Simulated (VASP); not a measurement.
# Cs2NaBiF5 (a cell with a defect) in VASP: single point with PBE

Aim: the single point of Cs2NaBiF5 (a cell with a defect) with PBE.

Program: VASP 6.6.1. These are calculated values, not measurements. Logs are shortened: lines on timing, memory, paths and dates and some standing lists are left out, and cuts for length are marked.

**1. The crystal as given**

The cell holds a defect, 9 atoms: a = 6.641 Å, b = 6.704 Å, c = 6.620 Å, α = 60.63°, β = 60.74°, γ = 59.00°.

The cell was built by a generator and needn't be a form met in nature.

**2. Single point, PBE**

INCAR reads:

```
SYSTEM = Cs2NaBiF5
PREC = Accurate
ENCUT = 520
EDIFF = 1E-7
ISMEAR = -1
SIGMA = 0.1
LREAL = .FALSE.
LASPH = .TRUE.
NELM = 100
ALGO = Fast
ISIF = 2
LWAVE = .FALSE.
LCHARG = .FALSE.
GGA = PE
NELECT = 76.0
NBANDS = 48
```

KPOINTS reads:

```
Automatic mesh
0
Gamma
  4 4 4
  0 0.5 0
```

POSCAR reads:

```
Cs2NaBiF5
1.0
    0.0169770000      4.6188580000      4.7719310000
    4.6785530000     -0.0124830000      4.8013910000
    4.6962290000      4.6659940000     -0.0301590000
F Na Bi Cs
5 1 1 2
Direct
    0.7500120000      0.2589370000      0.2290790000
    0.2558640000      0.7454630000      0.7610710000
    0.7811780000      0.2233990000      0.7559320000
    0.2403650000      0.2421360000      0.7579500000
    0.7616810000      0.7561420000      0.2455800000
    0.4986190000      0.5103250000      0.4996680000
    0.0035800000      0.9984470000      0.0000010000
    0.2307180000      0.2601290000      0.2522370000
    0.7510080000      0.7470300000      0.7481480000
```

Potentials or basis: VASP PAW PBE potentials, release 64 (F, Na_pv, Bi_d, Cs_sv).

Launch:

```bash
> cat potpaw_PBE.64/F/POTCAR potpaw_PBE.64/Na_pv/POTCAR potpaw_PBE.64/Bi_d/POTCAR potpaw_PBE.64/Cs_sv/POTCAR > POTCAR
> mpirun -np 1 vasp_std > vasp.out
```

OUTCAR:

```text
SYSTEM = Cs2NaBiF5
   PREC = Accurate
   ENCUT = 520
   EDIFF = 1E-7
   ISMEAR = -1
   LREAL = .FALSE.
   LASPH = .TRUE.
   NELM = 100
   ISIF = 2
   GGA = PE
   NELECT = 76.0

 ion  position               nearest neighbor table
   1  0.750  0.259  0.229-   7 2.29
   2  0.256  0.745  0.761-   7 2.30   6 2.33
   3  0.781  0.223  0.756-   7 2.17
   4  0.240  0.242  0.758-   7 2.31
   5  0.762  0.756  0.246-   7 2.33
   6  0.499  0.510  0.500-   2 2.33
   7  0.004  0.998  0.000-   3 2.17   1 2.29   2 2.30   4 2.31   5 2.33
   8  0.231  0.260  0.252-
   9  0.751  0.747  0.748-

  LATTYP: Found a triclinic cell.
 ALAT       =     6.6201945888
 B/A-ratio  =     1.4135338565
 C/A-ratio  =     1.0031720820
 COS(alpha) =     0.0050780727
 COS(beta)  =     0.4887270923
 COS(gamma) =     0.7119847547

  Lattice vectors:

 A1 = (  -4.6962290000,  -4.6659940000,   0.0301590000)
 A2 = (  -9.3578050000,  -0.0346530000,   0.0006990000)
 A3 = (  -0.0169770000,  -4.6188580000,  -4.7719310000)

Analysis of symmetry for initial positions (statically):
=====================================================================
 Subroutine PRICEL returns:
 Original cell was already a primitive cell.

 Routine SETGRP: Setting up the symmetry group for a
 triclinic supercell.

 Subroutine GETGRP returns: Found  1 space group operations
 (whereof  1 operations were pure point group operations)
 out of a pool of  2 trial point group operations.

The static configuration has the point symmetry C_1 .

Analysis of symmetry for dynamics (positions and initial velocities):
=====================================================================
 Subroutine PRICEL returns:
 Original cell was already a primitive cell.

 Routine SETGRP: Setting up the symmetry group for a
 triclinic supercell.

 Subroutine GETGRP returns: Found  1 space group operations
 (whereof  1 operations were pure point group operations)
 out of a pool of  2 trial point group operations.

The dynamic configuration has the point symmetry C_1 .

 Subroutine INISYM returns: Found  1 space group operations
 (whereof  1 operations are pure point group operations),
 and found     1 'primitive' translations

----------------------------------------------------------------------------------------

                                     Primitive cell

  volume of cell :     208.8709

  direct lattice vectors                    reciprocal lattice vectors
     0.016977000  4.618858000  4.771931000    -0.107257106  0.108629471  0.104795481
     4.678553000 -0.012483000  4.801391000     0.107267718 -0.107294008  0.103470629
     4.696229000  4.665994000 -0.030159000     0.106460567  0.106497468 -0.103460017

  length of vectors
     6.641194389  6.703907035  6.620194589     0.185166254  0.183642420  0.182700679

  position of ions in fractional coordinates (direct lattice)
     0.750012000  0.258937000  0.229079000
     0.255864000  0.745463000  0.761071000
     0.781178000  0.223399000  0.755932000
     0.240365000  0.242136000  0.757950000
     0.761681000  0.756142000  0.245580000
     0.498619000  0.510325000  0.499668000
     0.003580000  0.998447000  0.000001000
     0.230718000  0.260129000  0.252237000
     0.751008000  0.747030000  0.748148000

  ion indices of the primitive-cell ions
   primitive index   ion index
                 1           1
                 2           2
                 3           3
                 4           4
                 5           5
                 6           6
                 7           7
                 8           8
                 9           9

----------------------------------------------------------------------------------------

 KPOINTS: Automatic mesh

Automatic generation of k-mesh.
 Grid dimensions read from file:
 generate k-points for:    4    4    4

 Generating k-lattice:

  Cartesian coordinates                     Fractional coordinates (reciprocal lattice)
    -0.026814277  0.027157368  0.026198870     0.250000000 -0.000000000  0.000000000
     0.026816929 -0.026823502  0.025867657    -0.000000000  0.250000000  0.000000000
     0.026615142  0.026624367 -0.025865004    -0.000000000 -0.000000000  0.250000000

  Length of vectors
     0.046291563  0.045910605  0.045675170

  Shift w.r.t. Gamma in fractional coordinates (k-lattice)
     0.000000000  0.500000000  0.000000000

 Subroutine IBZKPT returns following result:
 ===========================================

 Found     32 irreducible k-points:

 Following reciprocal coordinates:
            Coordinates               Weight
  0.000000  0.125000  0.000000      2.000000
  0.250000  0.125000  0.000000      2.000000
  0.500000  0.125000 -0.000000      2.000000
 -0.250000  0.125000  0.000000      2.000000
 -0.000000  0.375000  0.000000      2.000000
  0.250000  0.375000  0.000000      2.000000
[... 16 lines left out ...]
  0.500000 -0.125000  0.250000      2.000000
 -0.250000 -0.125000  0.250000      2.000000
 [... further k-points ...]
   k-points           NKPTS =     32   k-points in BZ     NKDIM =     32   number of bands    NBANDS=     48
   number of dos      NEDOS =    301   number of ions     NIONS =      9
   total plane-waves  NPLWV = 125000
   dimension x,y,z NGX =    50 NGY =   50 NGZ =   50
   dimension x,y,z NGXF=   100 NGYF=  100 NGZF=  100
   ions per type =               5   1   1   2
   NGX,Y,Z   is equivalent  to a cutoff of  12.52, 12.40, 12.56 a.u.
   NGXF,Y,Z  is equivalent  to a cutoff of  25.03, 24.80, 25.11 a.u.
 SYSTEM =  Cs2NaBiF5
   PREC   = accura    normal or accurate (medium, high low for compatibility)
   ISTART =      0    job   : 0-new  1-cont  2-samecut
   ICHARG =      2    charge: 1-file 2-atom 10-const
   ISPIN  =      1    spin polarized calculation?
   LNONCOLLINEAR =      F non collinear calculations
   LSORBIT =      F    spin-orbit coupling
   LASPH  =      T    aspherical Exc in radial PAW
   ENCUT  =  520.0 eV  38.22 Ry    6.18 a.u.  12.35 12.46 12.31*2*pi/ulx,y,z
   NELM   =    100;   NELMIN=  2; NELMDL= -5     # of ELM steps
   EDIFF  = 0.1E-06   stopping-criterion for ELM
   LREAL  =      F    real-space projection
   EDIFFG = 0.1E-05   stopping-criterion for IOM
   NSW    =      0    number of steps for IOM
   IBRION =     -1    ionic relax: 0-MD 1-quasi-New 2-CG
   NFREE  =      0    steps in history (QN), initial steepest desc. (CG)
   ISIF   =      2    stress and relaxation
   ISYM   =      2    0-nonsym 1-usesym 2-fastsym
   POTIM  = 0.5000    time-step for ionic-motion
   TEBEG  =    0.0;   TEEND  =   0.0 temperature during run
   PSTRESS=    0.0 pullay stress
   NELECT =      76.0000    total number of electrons
   NUPDOWN=      -1.0000    fix difference up-down
   EMIN   =  10.00;   EMAX   =-10.00  energy-range for DOS
   EFERMI =   0.00;   METHOD = LEGACY
   ISMEAR =    -1;   SIGMA  =   0.10  broadening in eV -4-tet -1-fermi 0-gaus
   EFERMI_NEDOS =   21; number of points for ismear=-14 and -15
   IALGO  =     68    algorithm
   IMIX   =      4    mixing-type and parameters
     AMIX     =   0.40;   BMIX     =  1.00
     AMIX_MAG =   1.60;   BMIX_MAG =  1.00
  volume/ion in A,a.u.               =      23.21       156.61
  Fermi-wavevector in a.u.,A,eV,Ry     =   1.168746  2.208609 18.585106  1.365967
  Thomas-Fermi vector in A             =   2.305228
   LORBIT       =      0    0 simple, 1 ext, 2 COOP (PROOUT), +10 PAW based schemes
   GGA     = PE    functional components
   LHFCALC =     F    Hartree Fock is set to
   AEXX    =    0.0000 exact exchange contribution
   IVDW    =     0    specifies the selected vdW correction
   LEPSILON=     F    determine dielectric tensor
   LRPA    =     F    only Hartree local field effects (RPA)
 non-spin polarized calculation
 RMM-DIIS sequential band-by-band and
  energy-cutoff  :      520.00
  volume of cell :      208.87
 maximum number of plane-waves:      5652
 NGX is ok and might be reduce to    50
   NGX = 25   NGY = 25   NGZ = 25

 number of electron      76.0000008 magnetization

 Free energy of the ion-electron system (eV)
  ---------------------------------------------------
  ext. energy  EPLUGINS =         0.00000000
  ---------------------------------------------------
  free energy    TOTEN  =       -33.55847162 eV

  energy without entropy =      -33.51956042  energy(sigma->0) =      -33.53901602

 E-fermi :   4.1439     XC(G=0):  -8.5144

 val. band max:        4.0138984968   @ k =  -0.0000   0.3750   0.5000
 cond. band min:       4.3308525358   @ k =   0.2500   0.1250   0.0000
 fundamental gap:      0.3169540390
 Fermi energy:         4.1438766339

 k-point     1 :       0.0000    0.1250    0.0000
  band No.  band energies     occupation
      1     -21.7502      2.00000
      2     -21.6909      2.00000
      3     -21.6204      2.00000
      4     -21.5766      2.00000
      5     -21.5004      2.00000
      6     -21.3216      2.00000
[... 40 lines left out ...]
     47       8.3786      0.00000
     48       8.5001      0.00000

 k-point     2 :       0.2500    0.1250    0.0000
  band No.  band energies     occupation
      1     -21.7651      2.00000
      2     -21.7115      2.00000
      3     -21.6326      2.00000
      4     -21.5493      2.00000
      5     -21.4693      2.00000
      6     -21.2801      2.00000
[... 40 lines left out ...]
     47       8.1318      0.00000
     48       8.4245      0.00000

 k-point     3 :       0.5000    0.1250   -0.0000
  band No.  band energies     occupation
      1     -21.8141      2.00000
      2     -21.7205      2.00000
      3     -21.6248      2.00000
      4     -21.4725      2.00000
      5     -21.4630      2.00000
      6     -21.2076      2.00000
[... 1060 lines left out ...]
     47       8.0563      0.00000
     48       8.3875      0.00000

 k-point    24 :      -0.2500   -0.1250    0.2500
  band No.  band energies     occupation
      1     -21.8142      2.00000
      2     -21.7225      2.00000
      3     -21.6207      2.00000
      4     -21.4744      2.00000
      5     -21.4638      2.00000
      6     -21.2115      2.00000
[... 40 lines left out ...]
     47       7.8967      0.00000
     48       8.2422      0.00000

 [... further k-points ...]

------------------------ aborting loop because EDIFF is reached ----------------------------------------

  FORCE on cell =-STRESS in cart. coord.  units (eV):
  Direction    XX          YY          ZZ          XY          YZ          ZX
  --------------------------------------------------------------------------------------
  -------------------------------------------------------------------------------------
  Total        8.1327993     12.1358150      7.1914629      0.1253159     -0.2095565      0.0294073
  in kB       62.3839342     93.0897045     55.1632636      0.9612558     -1.6074363      0.2255736
  external PRESSURE =      70.2123008 kB  Pullay stress =       0.0000000 kB

 VOLUME and BASIS-vectors are now :
 -----------------------------------------------------------------------------
  energy-cutoff  :      520.00
  volume of cell :      208.87
      direct lattice vectors                 reciprocal lattice vectors
     0.016977000  4.618858000  4.771931000    -0.107257106  0.108629471  0.104795481
     4.678553000 -0.012483000  4.801391000     0.107267718 -0.107294008  0.103470629
     4.696229000  4.665994000 -0.030159000     0.106460567  0.106497468 -0.103460017

 POSITION                                       TOTAL-FORCE (eV/Angst)
 -----------------------------------------------------------------------------------
      2.29999      4.52985      4.81535         0.826232      0.008200      0.030146
      7.06620      4.72365      4.77727        -0.770663      0.002454      0.005179
      4.60848      7.13254      4.77756        -0.155634     -3.673026      0.132224
      4.69643      4.64378      2.28674         0.002285     -0.067209      0.730248
      4.70388      4.65453      7.25782         0.010437      0.035079     -0.769811
      4.74260      4.62813      4.81458        -0.119336      0.011406     -0.044640
      4.67135      0.00408      4.81102         0.206998      3.737960     -0.154835
      2.40551      2.23934      2.34234        -0.036318      0.016049      0.074335
      7.02124      6.95033      7.14798         0.035999     -0.070913     -0.002846
 -----------------------------------------------------------------------------------
    total drift:                                0.000784     -0.000106     -0.000471

  FREE ENERGIE OF THE ION-ELECTRON SYSTEM (eV)
  ---------------------------------------------------
  free  energy   TOTEN  =       -33.5584716172 eV

  energy  without entropy=      -33.5195604163  energy(sigma->0) =      -33.53901602
```

Wall time 8.7 min (1 thread of AMD EPYC 9R45 (Zen 5), shared host); peak memory 0.49 GiB.

What came out:

```
Free energy            : -33.5585 eV
Largest force          : 3.747 eV/Å
Band gap on the k mesh : 0.32 eV, indirect (least direct gap 0.47 eV)
```

Forces on the atoms (eV/Å):
```
F    0.826  0.008  0.030
F   -0.771  0.002  0.005
F   -0.156 -3.673  0.132
F    0.002 -0.067  0.730
F    0.010  0.035 -0.770
Na  -0.119  0.011 -0.045
Bi   0.207  3.738 -0.155
Cs  -0.036  0.016  0.074
Cs   0.036 -0.071 -0.003
```

Caveat: the cell carries a net charge on a neutralising background, which shifts energy and pressure; the cell is charged against a uniform background, so pressure and absolute levels hang on convention; spin-orbit coupling is left out, which as a rule narrows the gap of such compounds by several tenths of an eV.
